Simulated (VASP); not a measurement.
VASP input:

### POSCAR
```
BAs
1
    0.0000000000     2.4378000000     2.4378000000
    2.4378000000     0.0000000000     2.4378000000
    2.4378000000     2.4378000000     0.0000000000
B As
1 1
Direct
  0.0000000000   0.0000000000   0.0000000000
  0.2500000000   0.2500000000   0.2500000000
```

### INCAR
```
SYSTEM = BAs
PREC = Accurate
ENCUT = 520
EDIFF = 1E-6
NELM = 100
ALGO = Normal
LREAL = .FALSE.
LASPH = .TRUE.
ISMEAR = 0
SIGMA = 0.05
GGA = PE
LMAXMIX = 4
LWAVE = .FALSE.
LCHARG = .FALSE.
ISIF = 2
```

File KPOINTS:
```
Automatic mesh
0
Monkhorst-Pack
7 6 3
0 0 0
```

POTCAR, in this order: B As (PBE.64 set). Program: vasp_std.

Output

File standard output:
```
 POSCAR found type information on POSCAR B As
 POSCAR found :  2 types and       2 ions
 Reading from existing POTCAR
 Reading from existing POTCAR
 LDA part: xc-table for (Slater+PW92), standard interpolation

 -----------------------------------------------------------------------------
|                                                                             |
|           W    W    AA    RRRRR   N    N  II  N    N   GGGG   !!!           |
|           W    W   A  A   R    R  NN   N  II  NN   N  G    G  !!!           |
|           W    W  A    A  R    R  N N  N  II  N N  N  G       !!!           |
|           W WW W  AAAAAA  RRRRR   N  N N  II  N  N N  G  GGG   !            |
|           WW  WW  A    A  R   R   N   NN  II  N   NN  G    G                |
|           W    W  A    A  R    R  N    N  II  N    N   GGGG   !!!           |
|                                                                             |
|     Your reciprocal lattice and k-lattice belong to different lattice       |
|     classes:                                                                |
|                                                                             |
|        The reciprocal lattice is body-centered cubic,                       |
|        whereas your k-lattice is triclinic.                                 |
|                                                                             |
|     Results are often still useful ...                                      |
|                                                                             |
 -----------------------------------------------------------------------------

 POSCAR, INCAR and KPOINTS ok, starting setup
 WAVECAR not read
 entering main loop
       N       E                     dE             d eps       ncg     rms          rms(c)
DAV:   1     0.140421790157E+02    0.14042E+02   -0.39417E+03  1008   0.884E+02
DAV:   2    -0.114728874315E+02   -0.25515E+02   -0.24388E+02  1504   0.106E+02
DAV:   3    -0.118437362067E+02   -0.37085E+00   -0.37085E+00  1144   0.174E+01
DAV:   4    -0.118443961335E+02   -0.65993E-03   -0.65993E-03  1576   0.774E-01
DAV:   5    -0.118443963639E+02   -0.23040E-06   -0.23040E-06  1152   0.108E-02    0.455E+00
DAV:   6    -0.113576228062E+02    0.48677E+00   -0.16675E+00  1040   0.646E+00    0.226E+00
DAV:   7    -0.113111738854E+02    0.46449E-01   -0.15996E-01  1464   0.247E+00    0.923E-01
DAV:   8    -0.113050204863E+02    0.61534E-02   -0.21688E-02  1096   0.102E+00    0.108E-01
DAV:   9    -0.113053529918E+02   -0.33251E-03   -0.66060E-04  1344   0.198E-01    0.610E-02
DAV:  10    -0.113055635936E+02   -0.21060E-03   -0.33333E-04  1216   0.134E-01    0.161E-02
DAV:  11    -0.113055698605E+02   -0.62669E-05   -0.13182E-05  1592   0.277E-02    0.124E-02
DAV:  12    -0.113055697087E+02    0.15183E-06   -0.27819E-06  1008   0.118E-02
   1 F= -.11305570E+02 E0= -.11305570E+02  d E =-.624412E-12
```

**OUTCAR**
```
------------------------ aborting loop because EDIFF is reached ----------------------------------------
  FORCE on cell =-STRESS in cart. coord.  units (eV):
  Direction    XX          YY          ZZ          XY          YZ          ZX
  --------------------------------------------------------------------------------------
  Total       -0.7471383     -0.7471383     -0.7471383      0.0000000     -0.0000000      0.0000000
  in kB      -41.3130613    -41.3130613    -41.3130613      0.0000000     -0.0000000      0.0000000
  external PRESSURE =     -41.3130613 kB  Pullay stress =       0.0000000 kB
  volume of cell :       28.98
      direct lattice vectors                 reciprocal lattice vectors
     0.000000000  2.437800000  2.437800000    -0.205102962  0.205102962  0.205102962
     2.437800000  0.000000000  2.437800000     0.205102962 -0.205102962  0.205102962
     2.437800000  2.437800000  0.000000000     0.205102962  0.205102962 -0.205102962
  FREE ENERGIE OF THE ION-ELECTRON SYSTEM (eV)
  ---------------------------------------------------
  free  energy   TOTEN  =       -11.3055697087 eV

  energy  without entropy=      -11.3055697087  energy(sigma->0) =      -11.30556971
```
(Selected blocks of OUTCAR.)

Problem. From input and log, find the fault in this run and mend it.

Solution. The cause: the mesh has unequal divisions along equivalent axes and breaks the lattice's symmetry. The run ends without an error. Against the sound run, the energy per atom (σ→0) rises by 0.043 eV/atom; the pressure goes up by 0.35 GPa; the band gap, read only at the mesh's own k-points, increases by 0.20 eV, mostly because the faulty mesh misses Γ, where the valence band has its top. To mend it, correct KPOINTS.
### KPOINTS
```
Automatic mesh
0
Gamma
7 7 7
0 0 0
```
The mended run (PBE GGA, plane waves, VASP's PBE PAW potentials (set 64)) converges, and its OSZICAR ends with
```
   1 F= -.11392423E+02 E0= -.11392423E+02  d E =-.149452E-11
```

The compound is BAs in the zinc blende structure. The cell was not relaxed at this level.
